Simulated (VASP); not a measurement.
OSZICAR of a VASP run on TlCl (CsCl type):

File OSZICAR:
```
       N       E                     dE             d eps       ncg     rms          rms(c)
DAV:   1     0.102258992240E+03    0.10226E+03   -0.10198E+04   576   0.124E+03
DAV:   2    -0.248034214488E+01   -0.10474E+03   -0.10139E+03   716   0.262E+02
DAV:   3    -0.620730795383E+01   -0.37270E+01   -0.37223E+01   614   0.458E+01
DAV:   4    -0.623554835442E+01   -0.28240E-01   -0.28239E-01   680   0.468E+00
DAV:   5    -0.623592582061E+01   -0.37747E-03   -0.37747E-03   656   0.516E-01    0.398E+00
DAV:   6    -0.592274812522E+01    0.31318E+00   -0.63460E-01   626   0.502E+00    0.256E+00
DAV:   7    -0.590290782409E+01    0.19840E-01   -0.12851E-01   608   0.203E+00    0.143E+00
DAV:   8    -0.590267659513E+01    0.23123E-03   -0.16404E-02   614   0.108E+00    0.199E-01
DAV:   9    -0.590234926646E+01    0.32733E-03   -0.12371E-03   656   0.247E-01    0.801E-02
DAV:  10    -0.590246965921E+01   -0.12039E-03   -0.42985E-04   578   0.133E-01    0.232E-02
DAV:  11    -0.590246533226E+01    0.43270E-05   -0.38158E-05   632   0.520E-02    0.883E-03
DAV:  12    -0.590246592011E+01   -0.58785E-06   -0.29153E-06   602   0.145E-02
   1 F= -.27281663E+01 E0= -.27281663E+01  d E =-.272817E+01
       N       E                     dE             d eps       ncg     rms          rms(c)
DAV:   1    -0.828568407485E+01   -0.23832E+01   -0.49685E+01   560   0.620E+01    0.983E+00
DAV:   2    -0.591088536176E+01    0.23748E+01   -0.52504E+00   560   0.221E+01    0.297E+00
DAV:   3    -0.562100573101E+01    0.28988E+00   -0.11115E+00   572   0.953E+00    0.182E+00
DAV:   4    -0.561650828828E+01    0.44974E-02   -0.24797E-02   572   0.143E+00    0.781E-01
DAV:   5    -0.561634749334E+01    0.16079E-03   -0.32517E-03   632   0.501E-01    0.139E-01
DAV:   6    -0.561643033074E+01   -0.82837E-04   -0.34506E-04   686   0.157E-01    0.423E-02
DAV:   7    -0.561643164225E+01   -0.13115E-05   -0.10130E-05   614   0.288E-02    0.347E-02
DAV:   8    -0.561643781522E+01   -0.61730E-05   -0.12724E-05   616   0.336E-02    0.590E-03
DAV:   9    -0.561643837569E+01   -0.56047E-06   -0.17244E-06   498   0.109E-02
   2 F= -.27964788E+01 E0= -.27964788E+01  d E =-.683125E-01
       N       E                     dE             d eps       ncg     rms          rms(c)
DAV:   1    -0.583307658578E+01   -0.21664E+00   -0.25766E+00   560   0.148E+01    0.217E+00
DAV:   2    -0.571855424571E+01    0.11452E+00   -0.21921E-01   560   0.400E+00    0.724E-01
DAV:   3    -0.570140948773E+01    0.17145E-01   -0.62894E-02   560   0.221E+00    0.568E-01
DAV:   4    -0.570104268081E+01    0.36681E-03   -0.17326E-03   590   0.344E-01    0.100E-01
DAV:   5    -0.570097552045E+01    0.67160E-04   -0.34480E-04   662   0.158E-01    0.236E-02
DAV:   6    -0.570097494103E+01    0.57943E-06   -0.25332E-05   584   0.430E-02    0.101E-02
DAV:   7    -0.570097419970E+01    0.74133E-06   -0.28066E-06   558   0.173E-02
   3 F= -.28038004E+01 E0= -.28038004E+01  d E =-.756341E-01
```

**Question.** Which electronic solver shows in the log?

**Answer.** It is blocked Davidson (ALGO = Normal, or the opening steps of other solvers). The INCAR had ALGO = Normal.

**Question.** Can the final energy be trusted as converged?

**Answer.** The calculation finished and met its thresholds. It stopped with EDIFF = 1E-6, NELM = 100, NSW = 40 and EDIFFG = -0.02 after 3 ionic steps (PBE GGA, plane waves, VASP's PBE PAW potentials (set 64)). Energy and stress use the plane-wave basis of the starting cell.

The compound is TlCl in the CsCl type structure. This run relaxes it under an external pressure of 10 GPa. Symmetry was kept, so distortions that lower it aren't found.
